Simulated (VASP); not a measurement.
# YbSi2Pt2 (I4/mmm) in VASP: single point with r2SCAN

Aim: the single point of YbSi2Pt2 with r2SCAN.

Program: VASP 6.6.1. These are calculated values, not measurements. Logs are shortened: lines on timing, memory, paths and dates and some standing lists are left out, and cuts for length are marked.

## 1. The cell of the first run

The structure is tetragonal, space group I4/mmm (No. 139). Conventional cell: a = 4.131 Å, b = 4.131 Å, c = 9.685 Å, α = 90.00°, β = 90.00°, γ = 90.00°. Within 3.2 Å of Pt (site symmetry -4m2) lie 4 Si at 2.39 Å and 4 Pt at 2.92 Å and 4 Yb at 3.18 Å. Yb (site symmetry 4/mmm) has 10 Si at 3.16 to 3.63 Å and 8 Pt at 3.18 Å and 4 Yb at 4.13 Å within 4.2 Å. Within 3.2 Å of Si (site symmetry 4mm) lie 4 Pt at 2.39 Å and 1 Si at 2.42 Å and 4 Yb at 3.16 Å.

## 2. Single point, r2SCAN

The input, POSCAR:

```
YbSi2Pt2
1.0
    0.0000000000      4.1314090000      0.0000000000
    4.1314090000      0.0000000000      0.0000000000
    2.0657050000      2.0657050000     -4.8426250000
Pt Yb Si
2 1 2
Direct
    0.7500000000      0.2500000000      0.5000000000
    0.2500000000      0.7500000000      0.5000000000
    0.0000000000      0.0000000000      0.0000000000
    0.3750000000      0.3750000000      0.2500000000
    0.6250000000      0.6250000000      0.7500000000
```

The input, INCAR.step1:

```
SYSTEM = YbSi2Pt2
PREC     = Accurate       ! precision mode
ENCUT    = 520            ! plane-wave cutoff, eV
ISMEAR   = -1             ! smearing method
SIGMA    = 0.1            ! smearing width, eV
LREAL    = .False.        ! projectors in reciprocal space
LASPH    = .True.         ! aspherical terms in the spheres
NELM     = 60             ! most SCF steps
NBANDS   = 34             ! bands
GGA      = PE             ! functional
ALGO     = Normal         ! electronic algorithm
EDIFF    = 1E-4           ! SCF threshold, eV
LWAVE    = .True.         ! write WAVECAR
LCHARG   = .False.        ! write CHGCAR
```

The input, INCAR.step2:

```
SYSTEM = YbSi2Pt2
PREC     = Accurate       ! precision mode
ENCUT    = 520            ! plane-wave cutoff, eV
EDIFF    = 1E-6           ! SCF threshold, eV
ISMEAR   = -1             ! smearing method
SIGMA    = 0.1            ! smearing width, eV
LREAL    = .False.        ! projectors in reciprocal space
LASPH    = .True.         ! aspherical terms in the spheres
NELM     = 60             ! most SCF steps
ALGO     = Normal         ! electronic algorithm
ISIF     = 2              ! what is computed and relaxed
LWAVE    = .False.        ! write WAVECAR
LCHARG   = .False.        ! write CHGCAR
METAGGA  = R2SCAN         ! meta-GGA
LMIXTAU  = .True.       
NBANDS   = 34             ! bands
ISTART   = 1
```

The input, KPOINTS:

```
regular mesh
0
Gamma
  6 6 6
  0 0 0
```

Potentials or basis: VASP PAW PBE potentials, release 64 (Pt, Yb, Si).

The run is started by

```
cat potpaw_PBE.64/Pt/POTCAR potpaw_PBE.64/Yb/POTCAR potpaw_PBE.64/Si/POTCAR > POTCAR
cp INCAR.step1 INCAR
mpirun -np 1 vasp_std > vasp.out
cp INCAR.step2 INCAR
mpirun -np 1 vasp_std > vasp.out
```

OUTCAR:

```text
SYSTEM = YbSi2Pt2
   PREC = Accurate
   ENCUT = 520
   EDIFF = 1E-6
   ISMEAR = -1
   LREAL = .False.
   LASPH = .True.
   NELM = 60
   ISIF = 2
   METAGGA = R2SCAN
   ISTART = 1

 ion  position               nearest neighbor table
   1  0.750  0.250  0.500-   4 2.39   5 2.39   5 2.39   4 2.39   2 2.92   2 2.92   2 2.92   2 2.92
                             3 3.18   3 3.18   3 3.18   3 3.18
   2  0.250  0.750  0.500-   4 2.39   5 2.39   5 2.39   4 2.39   1 2.92   1 2.92   1 2.92   1 2.92
                             3 3.18   3 3.18   3 3.18   3 3.18
   3  0.000  0.000  0.000-   5 3.16   4 3.16   5 3.16   4 3.16   4 3.16   5 3.16   5 3.16   4 3.16
                             1 3.18   2 3.18   2 3.18   1 3.18   2 3.18   1 3.18   2 3.18   1 3.18
   4  0.375  0.375  0.250-   2 2.39   1 2.39   1 2.39   2 2.39   5 2.42   3 3.16   3 3.16   3 3.16
                             3 3.16
   5  0.625  0.625  0.750-   2 2.39   1 2.39   1 2.39   2 2.39   4 2.42   3 3.16   3 3.16   3 3.16
                             3 3.16

  LATTYP: Found a body centered tetragonal cell.
 ALAT       =     4.1314090000
 C/A-ratio  =     2.3442970667

  Lattice vectors:

 A1 = (  -2.0657050000,   2.0657040000,   4.8426250000)
 A2 = (   2.0657040000,  -2.0657050000,   4.8426250000)
 A3 = (   2.0657050000,   2.0657050000,  -4.8426250000)

Analysis of symmetry for initial positions (statically):
=====================================================================
 Subroutine PRICEL returns:
 Original cell was already a primitive cell.

 Routine SETGRP: Setting up the symmetry group for a
 body centered tetragonal supercell.

 Subroutine GETGRP returns: Found 16 space group operations
 (whereof 16 operations were pure point group operations)
 out of a pool of 16 trial point group operations.

The static configuration has the point symmetry D_4h.

Analysis of symmetry for dynamics (positions and initial velocities):
=====================================================================
 Subroutine PRICEL returns:
 Original cell was already a primitive cell.

 Routine SETGRP: Setting up the symmetry group for a
 body centered tetragonal supercell.

 Subroutine GETGRP returns: Found 16 space group operations
 (whereof 16 operations were pure point group operations)
 out of a pool of 16 trial point group operations.

The dynamic configuration has the point symmetry D_4h.

 Subroutine INISYM returns: Found 16 space group operations
 (whereof 16 operations are pure point group operations),
 and found     1 'primitive' translations

----------------------------------------------------------------------------------------

                                     Primitive cell

  volume of cell :      82.6565

  direct lattice vectors                    reciprocal lattice vectors
     0.000000000  4.131409000  0.000000000     0.000000000  0.242048173  0.103249812
     4.131409000  0.000000000  0.000000000     0.242048173  0.000000000  0.103249812
     2.065705000  2.065705000 -4.842625000     0.000000000  0.000000000 -0.206499574

  length of vectors
     4.131409000  4.131409000  5.655554012     0.263149846  0.263149846  0.206499574

  position of ions in fractional coordinates (direct lattice)
     0.750000000  0.250000000  0.500000000
     0.250000000  0.750000000  0.500000000
     0.000000000  0.000000000  0.000000000
     0.375000000  0.375000000  0.250000000
     0.625000000  0.625000000  0.750000000

  ion indices of the primitive-cell ions
   primitive index   ion index
                 1           1
                 2           2
                 3           3
                 4           4
                 5           5

----------------------------------------------------------------------------------------

 KPOINTS: regular mesh

Automatic generation of k-mesh.
 Grid dimensions read from file:
 generate k-points for:    6    6    6

 Generating k-lattice:

  Cartesian coordinates                     Fractional coordinates (reciprocal lattice)
     0.000000000  0.040341362  0.017208302     0.166666667  0.000000000 -0.000000000
     0.040341362  0.000000000  0.017208302     0.000000000  0.166666667 -0.000000000
     0.000000000  0.000000000 -0.034416596     0.000000000  0.000000000  0.166666667

  Length of vectors
     0.043858308  0.043858308  0.034416596

  Shift w.r.t. Gamma in fractional coordinates (k-lattice)
     0.000000000  0.000000000  0.000000000

 Subroutine IBZKPT returns following result:
 ===========================================

 Found     30 irreducible k-points:

 Following reciprocal coordinates:
            Coordinates               Weight
  0.000000  0.000000  0.000000      1.000000
  0.166667  0.000000  0.000000      8.000000
  0.333333  0.000000  0.000000      8.000000
  0.500000  0.000000  0.000000      4.000000
  0.166667  0.166667  0.000000      8.000000
  0.333333  0.166667  0.000000     16.000000
[... 16 lines left out ...]
 -0.333333 -0.333333  0.166667      4.000000
 -0.166667 -0.333333  0.166667     16.000000
 [... further k-points ...]
   k-points           NKPTS =     30   k-points in BZ     NKDIM =     30   number of bands    NBANDS=     34
   number of dos      NEDOS =    301   number of ions     NIONS =      5
   total plane-waves  NPLWV =  43008
   dimension x,y,z NGX =    32 NGY =   32 NGZ =   42
   dimension x,y,z NGXF=    64 NGYF=   64 NGZF=   84
   ions per type =               2   1   2
   NGX,Y,Z   is equivalent  to a cutoff of  12.88, 12.88, 12.35 a.u.
   NGXF,Y,Z  is equivalent  to a cutoff of  25.75, 25.75, 24.69 a.u.
 SYSTEM =  YbSi2Pt2
   PREC   = accura    normal or accurate (medium, high low for compatibility)
   ISTART =      1    job   : 0-new  1-cont  2-samecut
   ICHARG =      0    charge: 1-file 2-atom 10-const
   ISPIN  =      1    spin polarized calculation?
   LNONCOLLINEAR =      F non collinear calculations
   LSORBIT =      F    spin-orbit coupling
   LASPH  =      T    aspherical Exc in radial PAW
   ENCUT  =  520.0 eV  38.22 Ry    6.18 a.u.   7.68  7.68 10.52*2*pi/ulx,y,z
   NELM   =     60;   NELMIN=  2; NELMDL=  0     # of ELM steps
   EDIFF  = 0.1E-05   stopping-criterion for ELM
   LREAL  =      F    real-space projection
   EDIFFG = 0.1E-04   stopping-criterion for IOM
   NSW    =      0    number of steps for IOM
   IBRION =     -1    ionic relax: 0-MD 1-quasi-New 2-CG
   NFREE  =      0    steps in history (QN), initial steepest desc. (CG)
   ISIF   =      2    stress and relaxation
   ISYM   =      2    0-nonsym 1-usesym 2-fastsym
   POTIM  = 0.5000    time-step for ionic-motion
   TEBEG  =    0.0;   TEEND  =   0.0 temperature during run
   PSTRESS=    0.0 pullay stress
   NELECT =      52.0000    total number of electrons
   NUPDOWN=      -1.0000    fix difference up-down
   EMIN   =  10.00;   EMAX   =-10.00  energy-range for DOS
   EFERMI =   0.00;   METHOD = LEGACY
   ISMEAR =    -1;   SIGMA  =   0.10  broadening in eV -4-tet -1-fermi 0-gaus
   EFERMI_NEDOS =   21; number of points for ismear=-14 and -15
   IALGO  =     38    algorithm
   IMIX   =      4    mixing-type and parameters
     AMIX     =   0.40;   BMIX     =  1.00
     AMIX_MAG =   1.60;   BMIX_MAG =  1.00
  volume/ion in A,a.u.               =      16.53       111.56
  Fermi-wavevector in a.u.,A,eV,Ry     =   1.402761  2.650833 26.772689  1.967737
  Thomas-Fermi vector in A             =   2.525490
   LORBIT       =      0    0 simple, 1 ext, 2 COOP (PROOUT), +10 PAW based schemes
   METAGGA = R2SCAN    functional components
   LHFCALC =     F    Hartree Fock is set to
   AEXX    =    0.0000 exact exchange contribution
   IVDW    =     0    specifies the selected vdW correction
   LEPSILON=     F    determine dielectric tensor
   LRPA    =     F    only Hartree local field effects (RPA)
 non-spin polarized calculation
  energy-cutoff  :      520.00
  volume of cell :       82.66
 maximum number of plane-waves:      2243
   NGX = 15   NGY = 15   NGZ = 21

 number of electron      52.0000007 magnetization

 Free energy of the ion-electron system (eV)
  ---------------------------------------------------
  ext. energy  EPLUGINS =         0.00000000
  ---------------------------------------------------
  free energy    TOTEN  =      -161.17773143 eV

  energy without entropy =     -161.02147567  energy(sigma->0) =     -161.09960355

 E-fermi :   8.6364     XC(G=0): -12.8834

 val. band max:        8.6335478628   @ k =   0.5000   0.3333   0.1667
 cond. band min:       8.6712035386   @ k =  -0.3333   0.0000   0.3333
 fundamental gap:      0.0376556758
 Fermi energy:         8.6363598244

 k-point     1 :       0.0000    0.0000    0.0000
  band No.  band energies     occupation
      1     -44.5353      2.00000
      2     -16.2331      2.00000
      3     -16.1999      2.00000
      4     -16.1999      2.00000
      5      -4.0942      2.00000
      6      -0.8522      2.00000
[... 26 lines left out ...]
     33      13.8553      0.00000
     34      15.7107      0.00000

 k-point     2 :       0.1667    0.0000    0.0000
  band No.  band energies     occupation
      1     -44.5349      2.00000
      2     -16.2330      2.00000
      3     -16.2188      2.00000
      4     -16.1976      2.00000
      5      -3.7695      2.00000
      6      -0.8154      2.00000
[... 26 lines left out ...]
     33      14.3659      0.00000
     34      14.5265      0.00000

 k-point     3 :       0.3333    0.0000    0.0000
  band No.  band energies     occupation
      1     -44.5343      2.00000
      2     -16.2567      2.00000
      3     -16.2318      2.00000
      4     -16.1929      2.00000
      5      -2.9224      2.00000
      6      -0.8824      2.00000
[... 26 lines left out ...]
     33      14.5242      0.00000
     34      14.8075      0.00000

 k-point     4 :       0.5000    0.0000    0.0000
  band No.  band energies     occupation
      1     -44.5339      2.00000
      2     -16.2752      2.00000
      3     -16.2314      2.00000
      4     -16.1906      2.00000
      5      -2.2061      2.00000
      6      -1.1902      2.00000
[... 26 lines left out ...]
     33      14.0529      0.00000
     34      14.8403      0.00000

 k-point     5 :       0.1667    0.1667    0.0000
  band No.  band energies     occupation
      1     -44.5346      2.00000
      2     -16.2340      2.00000
      3     -16.2177      2.00000
      4     -16.2140      2.00000
      5      -3.3885      2.00000
      6      -0.9018      2.00000
[... 621 lines left out ...]
 k-point    22 :      -0.1667    0.5000    0.1667
  band No.  band energies     occupation
      1     -44.5336      2.00000
      2     -16.2711      2.00000
      3     -16.2295      2.00000
      4     -16.2079      2.00000
      5      -2.1315      2.00000
      6      -0.9158      2.00000
[... 26 lines left out ...]
     33      14.2538      0.00000
     34      14.7604      0.00000

 k-point    23 :      -0.3333   -0.3333    0.1667
  band No.  band energies     occupation
      1     -44.5333      2.00000
      2     -16.2470      2.00000
      3     -16.2441      2.00000
      4     -16.2295      2.00000
      5      -1.7987      2.00000
      6      -1.1901      2.00000
[... 26 lines left out ...]
     33      13.7662      0.00000
     34      15.1352      0.00000

 k-point    24 :      -0.1667   -0.3333    0.1667
  band No.  band energies     occupation
      1     -44.5339      2.00000
      2     -16.2522      2.00000
      3     -16.2351      2.00000
      4     -16.2101      2.00000
      5      -2.1220      2.00000
      6      -1.5488      2.00000
[... 26 lines left out ...]
     33      14.6146      0.00000
     34      14.8317      0.00000

 [... further k-points ...]

------------------------ aborting loop because EDIFF is reached ----------------------------------------

  FORCE on cell =-STRESS in cart. coord.  units (eV):
  Direction    XX          YY          ZZ          XY          YZ          ZX
  --------------------------------------------------------------------------------------
  -------------------------------------------------------------------------------------
  Total        4.6469771      4.6469771      2.9487872      0.0000000     -0.0000003     -0.0000003
  in kB       90.0749224     90.0749224     57.1579691      0.0000000     -0.0000059     -0.0000059
  external PRESSURE =      79.1026046 kB  Pullay stress =       0.0000000 kB

 VOLUME and BASIS-vectors are now :
 -----------------------------------------------------------------------------
  energy-cutoff  :      520.00
  volume of cell :       82.66
      direct lattice vectors                 reciprocal lattice vectors
     0.000000000  4.131409000  0.000000000     0.000000000  0.242048173  0.103249812
     4.131409000  0.000000000  0.000000000     0.242048173  0.000000000  0.103249812
     2.065705000  2.065705000 -4.842625000     0.000000000  0.000000000 -0.206499574

 POSITION                                       TOTAL-FORCE (eV/Angst)
 -----------------------------------------------------------------------------------
      2.06570      4.13141     -2.42131         0.000000     -0.000000      0.000000
      4.13141      2.06570     -2.42131        -0.000000      0.000000      0.000000
      0.00000      0.00000      0.00000         0.000000     -0.000000      0.000000
      2.06570      2.06570     -1.21066        -0.000000     -0.000000      1.192867
      4.13141      4.13141     -3.63197         0.000000      0.000000     -1.192867
 -----------------------------------------------------------------------------------
    total drift:                                0.000000     -0.000000     -0.000000

  FREE ENERGIE OF THE ION-ELECTRON SYSTEM (eV)
  ---------------------------------------------------
  free  energy   TOTEN  =      -161.1777314290 eV

  energy  without entropy=     -161.0214756741  energy(sigma->0) =     -161.09960355
```

It took 8 min on 1 thread of AMD EPYC 7R13 (Zen 3), shared host; peak memory 0.25 GiB.

What came out:

```yaml
Free_energy: -161.1777 eV
Pressure: 7.9 GPa
Largest_force: 1.193 eV/Å
Band_gap_on_the_k_mesh: zero (band 26 reaches 9.49 eV, above the bottom of band 27 at 8.16 eV)
```

Forces in eV/Å, atoms in the order of the input:
```
Pt   0.000  0.000  0.000
Pt   0.000  0.000  0.000
Yb   0.000  0.000  0.000
Si   0.000  0.000  1.193
Si   0.000  0.000 -1.193
```

Caveat: the PAW data sets were made with another functional, which shifts forces and pressure a little; spin-orbit coupling is left out, which moves the levels of the heavy elements; without U or exact exchange the f levels are misplaced, which can shift volumes. Spin polarisation is off, so any magnetic state and its effect on volume and gap are missing.
